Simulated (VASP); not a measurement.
For cubic LiF (space group Fm-3m), PBE GGA, VASP's PBE PAW potentials (set 64) run with VASP 6.6.1 gives ε∞ = 2.04, a static ε₀ = 7.41 and a transverse optical mode at 343 cm⁻¹.

Problem. Estimate the longitudinal optical frequency at Γ.

Solution. By the Lyddane-Sachs-Teller relation, ω_LO = ω_TO √(ε₀/ε∞) = 343 × √(7.41/2.04) = 654 cm⁻¹.

The structure comes from a computed database's LiF entry; how it stands against other phases isn't given here. The cell was not relaxed at this level. The plane-wave cutoff was 400 eV, which is low for fluorine and for lithium with its 1s electrons in the valence, so the frequencies and ε₀ may not be converged and shouldn't be taken as PBE's own values for LiF.
